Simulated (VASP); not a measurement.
Data:

```yaml
crystal:
  lattice:
    - [3.86978, 0.00000, 0.00000]
    - [0.00000, 3.86978, 0.00000]
    - [0.00000, 0.00000, 3.86978]
  atoms:
    - { symbol: Ta, position: [0.00000, 0.00000, 0.00000] }
    - { symbol: Rh, position: [0.00000, 0.50000, 0.50000] }
    - { symbol: Rh, position: [0.50000, 0.00000, 0.50000] }
    - { symbol: Rh, position: [0.50000, 0.50000, 0.00000] }
```

Method: PBE GGA, VASP's PBE PAW potentials (set 64) (plane waves; VASP 6.6.1). Numerical set-up: 520 eV cut-off, 7×7×7 Γ-centred mesh, first-order Methfessel-Paxton smearing of 0.10 eV, potentials Ta Rh_pv.

Question: Give the stress tensor in GPa (positive for a compressed cell).

Answer: 
```
3.64  0.00  0.00
0.00  3.64  0.00
0.00  0.00  3.64
```
The pressure is its mean diagonal, 3.64 GPa.

The structure comes from a computed database's TaRh3 entry (Pm-3m); how it stands against other phases isn't given here. The cell was not relaxed at this level. The run is one of a series of settings (ENCUT = 520, POTCAR Ta Rh_pv (PBE.64 set) against the base run), some of them coarse on purpose.
